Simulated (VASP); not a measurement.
These are PBEsol GGA, VASP's PBE PAW potentials (set 64) (plane waves; VASP) values and carry that method's errors.

The input files of a VASP run:

INCAR:
```
LWAVE = .FALSE.
ALGO = Normal   # blocked Davidson
PREC = Accurate
ISMEAR = 1   # Methfessel-Paxton
LREAL = .FALSE.
EDIFF = 1E-7   # SCF stop (eV)
LMAXMIX = 4
NELM = 100
LCHARG = .FALSE.
ENCUT = 480   # plane-wave cut-off (eV)
SYSTEM = Tl
LASPH = .TRUE.   # aspherical one-centre terms
ISIF = 2
SIGMA = 0.1
GGA = PS   # PBEsol
```

POSCAR:
```
Tl
1
    1.7179779385    -2.9756251765     0.0000000000
    1.7179779385     2.9756251765     0.0000000000
    0.0000000000    -0.0000000000     5.5623181137
Tl
2
Direct
  0.3333330000   0.6666670000   0.2500000000
  0.6666670000   0.3333330000   0.7500000000
```

File KPOINTS:
```
Automatic mesh
0
Gamma
12 12 6
0 0 0
```

POTCAR, in this order: Tl_d (PBE.64 set). Program: vasp_std.

What VASP printed:

File OUTCAR:
```
 ion  position               nearest neighbor table
   1  0.333  0.667  0.250-   2 3.42   2 3.42   2 3.42   2 3.42   2 3.42   2 3.42
   2  0.667  0.333  0.750-   1 3.42   1 3.42   1 3.42   1 3.42   1 3.42   1 3.42
  LATTYP: Found a hexagonal cell.
 ALAT       =     3.4359559642
 C/A-ratio  =     1.6188560539
 Subroutine PRICEL returns:
 Original cell was already a primitive cell.
 Subroutine GETGRP returns: Found 24 space group operations
The static configuration has the point symmetry D_3d.
 The point group associated with its full space group is D_6h.
The dynamic configuration has the point symmetry D_3d.
 Subroutine INISYM returns: Found 24 space group operations
 Subroutine IBZKPT returns following result:
 Found     76 irreducible k-points:

 Following reciprocal coordinates:
            Coordinates               Weight
  0.000000  0.000000  0.000000      1.000000
  0.083333  0.000000  0.000000      6.000000
  0.166667  0.000000  0.000000      6.000000
  0.250000  0.000000  0.000000      6.000000
  0.333333  0.000000  0.000000      6.000000
  0.416667  0.000000  0.000000      6.000000
  0.500000  0.000000  0.000000      3.000000
  0.083333  0.083333  0.000000      6.000000
  0.166667  0.083333  0.000000     12.000000
  0.250000  0.083333  0.000000     12.000000
  0.333333  0.083333  0.000000     12.000000
  0.416667  0.083333  0.000000     12.000000
  0.166667  0.166667  0.000000      6.000000
  0.250000  0.166667  0.000000     12.000000
  0.333333  0.166667  0.000000     12.000000
  0.416667  0.166667  0.000000      6.000000
  0.250000  0.250000  0.000000      6.000000
  0.333333  0.250000  0.000000     12.000000
  0.333333  0.333333  0.000000      2.000000
  0.000000  0.000000  0.166667      2.000000
  0.083333  0.000000  0.166667     12.000000
  0.166667  0.000000  0.166667     12.000000
...
```

OSZICAR:
```
       N       E                     dE             d eps       ncg     rms          rms(c)
DAV:   1     0.119356270832E+03    0.11936E+03   -0.13915E+04  2592   0.136E+03
DAV:   2    -0.331396492702E+01   -0.12267E+03   -0.12133E+03  2753   0.286E+02
DAV:   3    -0.532560725005E+01   -0.20116E+01   -0.19988E+01  3071   0.322E+01
DAV:   4    -0.533876562836E+01   -0.13158E-01   -0.13147E-01  2876   0.254E+00
DAV:   5    -0.533890643201E+01   -0.14080E-03   -0.14080E-03  2946   0.278E-01    0.307E+00
DAV:   6    -0.527507756816E+01    0.63829E-01   -0.12528E-01  2705   0.303E+00    0.215E+00
DAV:   7    -0.526400622022E+01    0.11071E-01   -0.46940E-02  2735   0.183E+00    0.839E-01
DAV:   8    -0.526314414814E+01    0.86207E-03   -0.27670E-03  2694   0.449E-01    0.482E-02
DAV:   9    -0.526314559316E+01   -0.14450E-05   -0.14006E-05  3197   0.361E-02    0.101E-02
DAV:  10    -0.526314788175E+01   -0.22886E-05   -0.26723E-06  2709   0.162E-02    0.102E-03
DAV:  11    -0.526314794274E+01   -0.60989E-07   -0.19115E-07  1788   0.355E-03
   1 F= -.52631479E+01 E0= -.52632064E+01  d E =0.175407E-03
```

OUTCAR:
```
------------------------ aborting loop because EDIFF is reached ----------------------------------------
  FORCE on cell =-STRESS in cart. coord.  units (eV):
  Direction    XX          YY          ZZ          XY          YZ          ZX
  --------------------------------------------------------------------------------------
  Total        0.2606450      0.2606450     -0.2363795      0.0000000      0.0000000      0.0000000
  in kB        7.3430809      7.3430814     -6.6594558      0.0000000      0.0000000      0.0000000
  external PRESSURE =       2.6755688 kB  Pullay stress =       0.0000000 kB
  volume of cell :       56.87
      direct lattice vectors                 reciprocal lattice vectors
     1.717977939 -2.975625176  0.000000000     0.291039826 -0.168031916  0.000000000
     1.717977939  2.975625176  0.000000000     0.291039826  0.168031916  0.000000000
     0.000000000  0.000000000  5.562318114     0.000000000  0.000000000  0.179781160
 POSITION                                       TOTAL-FORCE (eV/Angst)
 -----------------------------------------------------------------------------------
      1.71798      0.99188      1.39058         0.000000      0.000000      0.000000
      1.71798     -0.99188      4.17174        -0.000000     -0.000000      0.000000
 -----------------------------------------------------------------------------------
    total drift:                                0.000011      0.000452      0.000010
  FREE ENERGIE OF THE ION-ELECTRON SYSTEM (eV)
  ---------------------------------------------------
  free  energy   TOTEN  =        -5.2631479427 eV

  energy  without entropy=       -5.2633233495  energy(sigma->0) =       -5.26320641
```
(Selected blocks of OUTCAR.)

File OUTCAR:
```
 val. band max:        6.4155145428   @ k =   0.2500   0.1667   0.0000

 cond. band min:       6.4926539311   @ k =   0.2500   0.2500   0.1667


 Fermi energy:         6.4196095244

 k-point     1 :       0.0000    0.0000    0.0000
  band No.  band energies     occupation
      1      -5.3148      2.00000
      2      -5.0850      2.00000
      3      -5.0591      2.00000
      4      -5.0591      2.00000
      5      -5.0065      2.00000
      6      -5.0065      2.00000
      7      -4.9166      2.00000
      8      -4.9166      2.00000
      9      -4.5891      2.00000
     10      -4.5891      2.00000
     11      -3.6614      2.00000
     12       1.2086      2.00000
     13       3.5123      2.00000
     14      14.6049      0.00000
     15      14.6049      0.00000
     16      16.6634      0.00000
     17      16.6680      0.00000

 k-point     2 :       0.0833    0.0000    0.0000
  band No.  band energies     occupation
      1      -5.2893      2.00000
      2      -5.1100      2.00000
      3      -5.0279      2.00000
      4      -5.0277      2.00000
      5      -5.0081      2.00000
      6      -4.9773      2.00000
      7      -4.9350      2.00000
      8      -4.9305      2.00000
      9      -4.6195      2.00000
     10      -4.5837      2.00000
     11      -3.5280      2.00000
     12       1.2932      2.00000
     13       3.6864      2.00000
     14      13.0915      0.00000
     15      13.9816      0.00000
     16      15.5169      0.00000
     17      17.0049      0.00000

 k-point     3 :       0.1667    0.0000    0.0000
  band No.  band energies     occupation
      1      -5.2632      2.00000
      2      -5.1171      2.00000
      3      -5.0326      2.00000
      4      -4.9905      2.00000
      5      -4.9660      2.00000
      6      -4.9488      2.00000
      7      -4.9417      2.00000
      8      -4.8963      2.00000
      9      -4.6932      2.00000
     10      -4.5714      2.00000
     11      -3.1179      2.00000
...
```

Unless said otherwise, spin-orbit coupling is left out, though it shifts the bands of the heavy elements here.

The compound is Tl in the hcp structure. Its cell was relaxed beforehand, but not to zero stress at these settings: about 7 kB is left in the plane and along c, with opposite signs. Tl is a metal, so the band maximum and minimum printed are only mesh levels on either side of the Fermi energy, not the edges of a gap.
